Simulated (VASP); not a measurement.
# Cs8Sn8Br25 (a cell with a defect) in VASP: single point with PBEsol

Aim: the single point of Cs8Sn8Br25 (a cell with a defect) with PBEsol.

Everything below comes from runs of VASP 6.6.1. Logs are shortened: lines on timing, memory, paths and dates and some standing lists are left out, and cuts for length are marked.

**1. The cell of the first run**

The cell holds a defect, 41 atoms: a = 11.500 Å, b = 11.500 Å, c = 11.500 Å, α = 90.00°, β = 90.00°, γ = 90.00°.

**2. Single point, PBEsol**

INCAR

```
  ALGO = Normal
  EDIFF = 1E-6
  ENCUT = 520
  GGA = PS
  ISIF = 2
  ISMEAR = -1
  ISYM = 0
  LASPH = True
  LCHARG = False
  LREAL = Auto
  LWAVE = False
  NBANDS = 206
  NELECT = 358.0
  NELM = 100
  PREC = Accurate
  SIGMA = 0.05
```

KPOINTS

```
Automatic mesh
0
Gamma
  1 1 1
  0.25 0.25 0.25
```

POSCAR

```
Cs8Sn8Br25
1.0
   11.5000000000      0.0000000000      0.0000000000
    0.0000000000     11.5000000000      0.0000000000
    0.0000000000      0.0000000000     11.5000000000
Cs Sn Br
8 8 25
Direct
    0.9715940000      0.9984950000      0.0167770000
    0.9872110000      0.0090500000      0.4888390000
    0.9975040000      0.4749470000      0.0009600000
    0.9941220000      0.4811170000      0.4954520000
    0.4973080000      0.9975770000      0.9665720000
    0.5021980000      0.9882730000      0.5200620000
    0.4980030000      0.5059740000      0.9624260000
    0.5026570000      0.5027570000      0.5414060000
    0.3122600000      0.2773200000      0.2477960000
    0.2529740000      0.2510760000      0.7455830000
    0.2321510000      0.7538450000      0.2499360000
    0.2376400000      0.7521230000      0.7502070000
    0.7428180000      0.2541190000      0.2497360000
    0.7530520000      0.2481090000      0.7501870000
    0.7343980000      0.7439950000      0.2524910000
    0.7455230000      0.7485390000      0.7522110000
    0.2748350000      0.2614910000      0.0028820000
    0.2605320000      0.2513800000      0.4979980000
    0.2320280000      0.7489190000      0.0047460000
    0.2299000000      0.7570440000      0.4946730000
    0.7416910000      0.2431760000      0.9988130000
    0.7481240000      0.2548190000      0.5009940000
    0.7365480000      0.7537910000      0.0020530000
    0.7325500000      0.7350660000      0.5010680000
    0.9839020000      0.2346340000      0.2455040000
    0.0036510000      0.2464210000      0.7549890000
    0.9789430000      0.7569930000      0.2556120000
    0.9923820000      0.7540340000      0.7553390000
    0.4804190000      0.1152360000      0.2449670000
    0.5018180000      0.2488500000      0.7444280000
    0.4664800000      0.7534460000      0.2525730000
    0.4899090000      0.7503190000      0.7485560000
    0.1954640000      0.9810510000      0.2457990000
    0.2494650000      0.0004770000      0.7449790000
    0.2027110000      0.5172680000      0.2485880000
    0.2444510000      0.5024300000      0.7487490000
    0.7485270000      0.9830610000      0.2664040000
    0.7460840000      0.9970000000      0.7430490000
    0.7973350000      0.4952820000      0.2468960000
    0.7522500000      0.4982930000      0.7581830000
    0.4995030000      0.4167420000      0.2524320000
```

Potentials or basis: VASP PAW PBE potentials, release 64 (Cs_sv, Sn_d, Br).

Run with:

```bash
$ cat potpaw_PBE.64/Cs_sv/POTCAR potpaw_PBE.64/Sn_d/POTCAR potpaw_PBE.64/Br/POTCAR > POTCAR
$ mpirun -np 1 vasp_std > vasp.out
```

OUTCAR:

```text
EDIFF = 1E-6
   ENCUT = 520
   GGA = PS
   ISIF = 2
   ISMEAR = -1
   ISYM = 0
   LASPH = True
   LREAL = Auto
   NELECT = 358.0
   NELM = 100
   PREC = Accurate

 ion  position               nearest neighbor table
   1  0.972  0.998  0.017-
   2  0.987  0.009  0.489-
   3  0.998  0.475  0.001-
   4  0.994  0.481  0.495-
   5  0.497  0.998  0.967-
   6  0.502  0.988  0.520-
   7  0.498  0.506  0.962-
   8  0.503  0.503  0.541-
   9  0.312  0.277  0.248-  41 2.69  29 2.69  17 2.86  18 2.95  35 3.03
  10  0.253  0.251  0.746-  18 2.85  30 2.86  26 2.87  34 2.88  36 2.89  17 2.97
  11  0.232  0.754  0.250-  33 2.65  31 2.69  35 2.74  20 2.81  19 2.82  27 2.91
  12  0.238  0.752  0.750-  28 2.82  34 2.86  36 2.87  32 2.90  19 2.93  20 2.94
  13  0.743  0.254  0.250-  25 2.78  39 2.84  21 2.89  22 2.89  37 3.12
  14  0.753  0.248  0.750-  21 2.86  22 2.87  40 2.88  26 2.88  30 2.89  38 2.89
  15  0.734  0.744  0.252-  37 2.76  27 2.82  24 2.86  23 2.88  39 2.95  31 3.08
  16  0.746  0.749  0.752-  28 2.84  38 2.86  23 2.88  40 2.88  24 2.90  32 2.94
  17  0.275  0.261  0.003-   9 2.86  10 2.97
  18  0.261  0.251  0.498-  10 2.85   9 2.95
  19  0.232  0.749  0.005-  11 2.82  12 2.93
  20  0.230  0.757  0.495-  11 2.81  12 2.94
  21  0.742  0.243  0.999-  14 2.86  13 2.89
  22  0.748  0.255  0.501-  14 2.87  13 2.89
  23  0.737  0.754  0.002-  16 2.88  15 2.88
  24  0.733  0.735  0.501-  15 2.86  16 2.90
  25  0.984  0.235  0.246-  13 2.78
  26  0.004  0.246  0.755-  10 2.87  14 2.88
  27  0.979  0.757  0.256-  15 2.82  11 2.91
  28  0.992  0.754  0.755-  12 2.82  16 2.84
  29  0.480  0.115  0.245-   9 2.69
  30  0.502  0.249  0.744-  10 2.86  14 2.89
  31  0.466  0.753  0.253-  11 2.69  15 3.08
  32  0.490  0.750  0.749-  12 2.90  16 2.94
  33  0.195  0.981  0.246-  11 2.65
  34  0.249  0.000  0.745-  12 2.86  10 2.88
  35  0.203  0.517  0.249-  11 2.74   9 3.03
  36  0.244  0.502  0.749-  12 2.87  10 2.89
  37  0.749  0.983  0.266-  15 2.76  13 3.12
  38  0.746  0.997  0.743-  16 2.86  14 2.89
  39  0.797  0.495  0.247-  13 2.84  15 2.95
  40  0.752  0.498  0.758-  14 2.88  16 2.88
  41  0.500  0.417  0.252-   9 2.69

IMPORTANT INFORMATION: All symmetrisations will be switched off!
NOSYMM: (Re-)initialisation of all symmetry stuff for point group C_1.

----------------------------------------------------------------------------------------

                                     Primitive cell

  volume of cell :    1520.8750

  direct lattice vectors                    reciprocal lattice vectors
    11.500000000  0.000000000  0.000000000     0.086956522  0.000000000  0.000000000
     0.000000000 11.500000000  0.000000000     0.000000000  0.086956522  0.000000000
     0.000000000  0.000000000 11.500000000     0.000000000  0.000000000  0.086956522

  length of vectors
    11.500000000 11.500000000 11.500000000     0.086956522  0.086956522  0.086956522

  position of ions in fractional coordinates (direct lattice)
     0.971594000  0.998495000  0.016777000
     0.987211000  0.009050000  0.488839000
     0.997504000  0.474947000  0.000960000
     0.994122000  0.481117000  0.495452000
     0.497308000  0.997577000  0.966572000
     0.502198000  0.988273000  0.520062000
[... 33 lines left out ...]
     0.752250000  0.498293000  0.758183000
     0.499503000  0.416742000  0.252432000

  ion indices of the primitive-cell ions
   primitive index   ion index
                 1           1
                 2           2
                 3           3
                 4           4
                 5           5
                 6           6
[... 33 lines left out ...]
                40          40
                41          41

----------------------------------------------------------------------------------------

 KPOINTS: Automatic mesh

Automatic generation of k-mesh.
 Grid dimensions read from file:
 generate k-points for:    1    1    1

 Generating k-lattice:

  Cartesian coordinates                     Fractional coordinates (reciprocal lattice)
     0.086956522  0.000000000  0.000000000     1.000000000  0.000000000  0.000000000
     0.000000000  0.086956522  0.000000000     0.000000000  1.000000000  0.000000000
     0.000000000  0.000000000  0.086956522     0.000000000  0.000000000  1.000000000

  Length of vectors
     0.086956522  0.086956522  0.086956522

  Shift w.r.t. Gamma in fractional coordinates (k-lattice)
     0.250000000  0.250000000  0.250000000

 Subroutine IBZKPT returns following result:
 ===========================================

 Found      4 irreducible k-points:

 Following reciprocal coordinates:
            Coordinates               Weight
  0.250000  0.250000  0.250000      2.000000
 -0.250000  0.250000  0.250000      2.000000
 -0.250000 -0.250000  0.250000      2.000000
  0.250000 -0.250000  0.250000      2.000000
   k-points           NKPTS =      4   k-points in BZ     NKDIM =      4   number of bands    NBANDS=    206
   number of dos      NEDOS =    301   number of ions     NIONS =     41
   total plane-waves  NPLWV = 729000
   dimension x,y,z NGX =    90 NGY =   90 NGZ =   90
   dimension x,y,z NGXF=   180 NGYF=  180 NGZF=  180
   ions per type =               8   8  25
   NGX,Y,Z   is equivalent  to a cutoff of  13.01, 13.01, 13.01 a.u.
   NGXF,Y,Z  is equivalent  to a cutoff of  26.02, 26.02, 26.02 a.u.
 SYSTEM =  unknown system
   PREC   = accura    normal or accurate (medium, high low for compatibility)
   ISTART =      0    job   : 0-new  1-cont  2-samecut
   ICHARG =      2    charge: 1-file 2-atom 10-const
   ISPIN  =      1    spin polarized calculation?
   LNONCOLLINEAR =      F non collinear calculations
   LSORBIT =      F    spin-orbit coupling
   LASPH  =      T    aspherical Exc in radial PAW
   ENCUT  =  520.0 eV  38.22 Ry    6.18 a.u.  21.38 21.38 21.38*2*pi/ulx,y,z
   NELM   =    100;   NELMIN=  2; NELMDL= -5     # of ELM steps
   EDIFF  = 0.1E-05   stopping-criterion for ELM
   LREAL  =      T    real-space projection
   EDIFFG = 0.1E-04   stopping-criterion for IOM
   NSW    =      0    number of steps for IOM
   IBRION =     -1    ionic relax: 0-MD 1-quasi-New 2-CG
   NFREE  =      0    steps in history (QN), initial steepest desc. (CG)
   ISIF   =      2    stress and relaxation
   ISYM   =      0    0-nonsym 1-usesym 2-fastsym
   POTIM  = 0.5000    time-step for ionic-motion
   TEBEG  =    0.0;   TEEND  =   0.0 temperature during run
   PSTRESS=    0.0 pullay stress
   NELECT =     358.0000    total number of electrons
   NUPDOWN=      -1.0000    fix difference up-down
   EMIN   =  10.00;   EMAX   =-10.00  energy-range for DOS
   EFERMI =   0.00;   METHOD = LEGACY
   ISMEAR =    -1;   SIGMA  =   0.05  broadening in eV -4-tet -1-fermi 0-gaus
   EFERMI_NEDOS =   21; number of points for ismear=-14 and -15
   IALGO  =     38    algorithm
   IMIX   =      4    mixing-type and parameters
     AMIX     =   0.40;   BMIX     =  1.00
     AMIX_MAG =   1.60;   BMIX_MAG =  1.00
  volume/ion in A,a.u.               =      37.09       250.33
  Fermi-wavevector in a.u.,A,eV,Ry     =   1.010814  1.910162 13.901689  1.021745
  Thomas-Fermi vector in A             =   2.143826
   LORBIT       =      0    0 simple, 1 ext, 2 COOP (PROOUT), +10 PAW based schemes
   GGA     = PS    functional components
   LHFCALC =     F    Hartree Fock is set to
   AEXX    =    0.0000 exact exchange contribution
   IVDW    =     0    specifies the selected vdW correction
   LEPSILON=     F    determine dielectric tensor
   LRPA    =     F    only Hartree local field effects (RPA)
 non-spin polarized calculation
  energy-cutoff  :      520.00
  volume of cell :     1520.88
 maximum number of plane-waves:     40987
 NGX is ok and might be reduce to    90
   NGX = 43   NGY = 43   NGZ = 43

 number of electron     357.9999994 magnetization

 Free energy of the ion-electron system (eV)
  ---------------------------------------------------
  ext. energy  EPLUGINS =         0.00000000
  ---------------------------------------------------
  free energy    TOTEN  =      -137.99880869 eV

  energy without entropy =     -137.96349986  energy(sigma->0) =     -137.98115428

 E-fermi :   1.2190     XC(G=0):  -8.1159

 val. band max:        1.0972927583   @ k =  -0.2500  -0.2500   0.2500
 cond. band min:       1.3571623350   @ k =   0.2500  -0.2500   0.2500
 fundamental gap:      0.2598695767
 Fermi energy:         1.2190323252

 k-point     1 :       0.2500    0.2500    0.2500
  band No.  band energies     occupation
      1     -20.3608      2.00000
      2     -20.3344      2.00000
      3     -20.3124      2.00000
      4     -20.2843      2.00000
      5     -20.2781      2.00000
      6     -20.0215      2.00000
[... 183 lines left out ...]
    190       4.2824      0.00000
    191       4.4308      0.00000

 k-point     2 :      -0.2500    0.2500    0.2500
  band No.  band energies     occupation
      1     -20.3608      2.00000
      2     -20.3344      2.00000
      3     -20.3124      2.00000
      4     -20.2843      2.00000
      5     -20.2781      2.00000
      6     -20.0215      2.00000
[... 183 lines left out ...]
    190       4.3601      0.00000
    191       4.4561      0.00000

 k-point     3 :      -0.2500   -0.2500    0.2500
  band No.  band energies     occupation
      1     -20.3608      2.00000
      2     -20.3344      2.00000
      3     -20.3124      2.00000
      4     -20.2843      2.00000
      5     -20.2781      2.00000
      6     -20.0215      2.00000
[... 183 lines left out ...]
    190       4.2960      0.00000
    191       4.4382      0.00000

 k-point     4 :       0.2500   -0.2500    0.2500
  band No.  band energies     occupation
      1     -20.3608      2.00000
      2     -20.3344      2.00000
      3     -20.3124      2.00000
      4     -20.2843      2.00000
      5     -20.2781      2.00000
      6     -20.0215      2.00000
[... 183 lines left out ...]
    190       4.3671      0.00000
    191       4.4598      0.00000
 [bands above 191 left out]

------------------------ aborting loop because EDIFF is reached ----------------------------------------

  FORCE on cell =-STRESS in cart. coord.  units (eV):
  Direction    XX          YY          ZZ          XY          YZ          ZX
  --------------------------------------------------------------------------------------
  -------------------------------------------------------------------------------------
  Total       -9.3561248     -7.7714144     -9.1875219      0.1664918     -0.2304359      0.0327044
  in kB       -9.8562808     -8.1868556     -9.6786648      0.1753921     -0.2427544      0.0344527
  external PRESSURE =      -9.2406004 kB  Pullay stress =       0.0000000 kB

 VOLUME and BASIS-vectors are now :
 -----------------------------------------------------------------------------
  energy-cutoff  :      520.00
  volume of cell :     1520.88
      direct lattice vectors                 reciprocal lattice vectors
    11.500000000  0.000000000  0.000000000     0.086956522  0.000000000  0.000000000
     0.000000000 11.500000000  0.000000000     0.000000000  0.086956522  0.000000000
     0.000000000  0.000000000 11.500000000     0.000000000  0.000000000  0.086956522

 POSITION                                       TOTAL-FORCE (eV/Angst)
 -----------------------------------------------------------------------------------
     11.17333     11.48269      0.19294         0.007982     -0.008932      0.005098
     11.35293      0.10408      5.62165         0.002708     -0.007922     -0.005726
     11.47130      5.46189      0.01104         0.013210      0.010252      0.008336
     11.43240      5.53285      5.69770         0.009617      0.014867     -0.003436
      5.71904     11.47214     11.11558        -0.005851     -0.013952      0.000877
      5.77528     11.36514      5.98071        -0.004396     -0.012293     -0.001096
[... 33 lines left out ...]
      8.65087      5.73037      8.71910         0.001176     -0.012489     -0.007734
      5.74428      4.79253      2.90297         0.050961     -0.026553     -0.007896
 -----------------------------------------------------------------------------------
    total drift:                               -0.007309     -0.018771     -0.003874

  FREE ENERGIE OF THE ION-ELECTRON SYSTEM (eV)
  ---------------------------------------------------
  free  energy   TOTEN  =      -137.9988086940 eV

  energy  without entropy=     -137.9634998599  energy(sigma->0) =     -137.98115428
```

Run time: 39 min. Hardware: 1 thread of Intel Xeon Platinum 8375C at 2.90GHz (Ice Lake), shared host; peak memory 1.8 GiB.

Results:

```yaml
Free_energy: -137.9988 eV
Largest_force: 0.107 eV/Å
```

Forces on the atoms (eV/Å):
```
Cs   0.008 -0.009  0.005
Cs   0.003 -0.008 -0.006
Cs   0.013  0.010  0.008
Cs   0.010  0.015 -0.003
Cs  -0.006 -0.014  0.001
Cs  -0.004 -0.012 -0.001
Cs  -0.005  0.005  0.011
Cs  -0.005  0.010 -0.004
Sn  -0.041  0.015 -0.038
Sn   0.005 -0.004  0.046
Sn  -0.017 -0.007  0.003
Sn  -0.003  0.000 -0.015
Sn   0.038  0.011  0.011
Sn   0.004 -0.004 -0.017
Sn   0.016 -0.023  0.027
Sn   0.003 -0.008 -0.024
Br   0.003 -0.015 -0.034
Br   0.013  0.019  0.007
Br   0.004  0.019 -0.027
Br  -0.001 -0.020  0.027
Br  -0.014 -0.010  0.008
Br  -0.015 -0.001  0.004
Br  -0.033  0.001 -0.008
Br   0.026 -0.017  0.025
Br  -0.048 -0.048  0.011
Br  -0.040 -0.003 -0.018
Br  -0.021 -0.036 -0.009
Br  -0.023 -0.005 -0.020
Br  -0.027  0.023  0.031
Br   0.022 -0.002  0.011
Br   0.044  0.003 -0.007
Br   0.011  0.001  0.023
Br   0.035  0.039 -0.007
Br   0.012  0.006  0.027
Br  -0.015 -0.014  0.030
Br  -0.002 -0.007 -0.025
Br   0.045  0.095 -0.018
Br   0.002  0.034  0.013
Br  -0.044 -0.003 -0.029
Br   0.001 -0.012 -0.008
Br   0.051 -0.027 -0.008
```

Caveat: the cell carries a net charge on a neutralising background, which shifts energy and pressure; the cell is charged against a uniform background, so pressure and absolute levels hang on convention; the PAW data sets were made with another functional, which shifts forces and pressure a little; spin-orbit coupling is left out, which moves the levels of the heavy elements.
